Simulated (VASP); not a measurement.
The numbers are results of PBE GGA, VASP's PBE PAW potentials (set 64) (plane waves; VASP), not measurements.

The input files of a VASP run:

### KPOINTS
```
Automatic mesh
0
Gamma
14 14 2
0 0 0
```

INCAR:
```
ALGO=Normal
EDIFF=1E-5
EDIFFG=-0.03
ENCUT=400
GGA=PE
IBRION=2
ISIF=2
ISMEAR=1
LASPH=T
LCHARG=F
LMAXMIX=6
LREAL=Auto
LWAVE=T
NELM=100
NELMIN=4
NSW=40
PREC=Normal
SIGMA=0.1
SYMPREC=1E-4
SYSTEM=Ir, (111) planes slid
```

POSCAR:
```
Ir, (111) planes slid
1.0
  2.7152900000   0.0000000000   0.0000000000
 -1.3576450000   2.3515100000   0.0000000000
  0.0000000000   0.0000000000  19.9532250000
Ir
9
Direct
  0.0000000000   0.0000000000   0.0001000000
  0.6666670000   0.3333330000   0.1112110000
  0.3333330000   0.6666670000   0.2223220000
  1.0000000000   1.0000000000   0.3334330000
  0.6666670000   0.3333330000   0.4445440000
  0.3333330000   0.6666670000   0.5556560000
  1.0000000000   1.0000000000   0.6667670000
  0.6666670000   0.3333330000   0.7778780000
  0.3333330000   0.6666670000   0.8889890000
```

POTCAR, in this order: Ir (PBE.64 set). Program: vasp_std.

What VASP printed:

OSZICAR:
```
       N       E                     dE             d eps       ncg     rms          rms(c)
DAV:   1     0.802079005257E+03    0.80208E+03   -0.30296E+04  4608   0.137E+03
DAV:   2    -0.242112165026E+02   -0.82629E+03   -0.79621E+03  4696   0.481E+02
DAV:   3    -0.806779322840E+02   -0.56467E+02   -0.52839E+02  6440   0.119E+02
DAV:   4    -0.843797755204E+02   -0.37018E+01   -0.34189E+01  6448   0.273E+01
DAV:   5    -0.845343492815E+02   -0.15457E+00   -0.14822E+00  5848   0.430E+00    0.454E+01
DAV:   6    -0.803669914764E+02    0.41674E+01   -0.82171E+00  5896   0.203E+01    0.190E+01
DAV:   7    -0.795784666016E+02    0.78852E+00   -0.29847E+00  6624   0.114E+01    0.425E+00
DAV:   8    -0.795339364532E+02    0.44530E-01   -0.80976E-02  6144   0.174E+00    0.210E+00
DAV:   9    -0.795264303370E+02    0.75061E-02   -0.98025E-03  6248   0.593E-01    0.713E-02
DAV:  10    -0.795265438767E+02   -0.11354E-03   -0.43685E-04  5952   0.823E-02    0.311E-02
DAV:  11    -0.795265808687E+02   -0.36992E-04   -0.10850E-04  3712   0.176E-02    0.332E-03
DAV:  12    -0.795265849090E+02   -0.40404E-05   -0.43100E-05  3216   0.852E-03
   1 F= -.79526585E+02 E0= -.79526194E+02  d E =-.795266E+02
```

OUTCAR:
```
------------------------ aborting loop because EDIFF is reached ----------------------------------------
  FORCE on cell =-STRESS in cart. coord.  units (eV):
  Direction    XX          YY          ZZ          XY          YZ          ZX
  --------------------------------------------------------------------------------------
  Total        7.8005985      7.8005977      6.9964704      0.0000000      0.0000000      0.0000000
  in kB       98.0984974     98.0984875     87.9859710      0.0000000      0.0000000      0.0000000
  external PRESSURE =      94.7276520 kB  Pullay stress =       0.0000000 kB
  volume of cell :      127.40
      direct lattice vectors                 reciprocal lattice vectors
     2.715290000  0.000000000  0.000000000     0.368284787  0.212629332  0.000000000
    -1.357645000  2.351510000  0.000000000     0.000000000  0.425258664  0.000000000
     0.000000000  0.000000000 19.953225000     0.000000000  0.000000000  0.050117212
 POSITION                                       TOTAL-FORCE (eV/Angst)
 -----------------------------------------------------------------------------------
      0.00000      0.00000      0.00200         0.000000      0.000000     -0.000000
      1.35765      0.78384      2.21902        -0.000000      0.000000     -0.000000
     -0.00000      1.56767      4.43604         0.000000      0.000000     -0.000000
      0.00000      0.00000      6.65306         0.000000      0.000000      0.000000
      1.35765      0.78384      8.87009        -0.000000     -0.000000     -0.000000
     -0.00000      1.56767     11.08713         0.000000      0.000000      0.000000
      0.00000      0.00000     13.30415         0.000000      0.000000     -0.000000
      1.35765      0.78384     15.52117        -0.000000      0.000000      0.000000
     -0.00000      1.56767     17.73820        -0.000000      0.000000     -0.000000
 -----------------------------------------------------------------------------------
    total drift:                                0.000000     -0.000000     -0.000001
  FREE ENERGIE OF THE ION-ELECTRON SYSTEM (eV)
  ---------------------------------------------------
  free  energy   TOTEN  =       -79.5265849090 eV

  energy  without entropy=      -79.5254114948  energy(sigma->0) =      -79.52619377

 reached required accuracy - stopping structural energy minimisation
```
(Selected blocks of OUTCAR.)

The cell is a supercell of nine (111) layers, built from Ir (fcc). Despite its title, no planes are slid here: it is the perfect fcc stacking, the zero-slip start of a series of slips along <112>. VASP warned that the highest band is occupied, so more bands are needed. By symmetry, the stress of perfect fcc is the same in all directions, so the difference between XX and ZZ above is a numerical artefact of these settings, not a property of Ir.
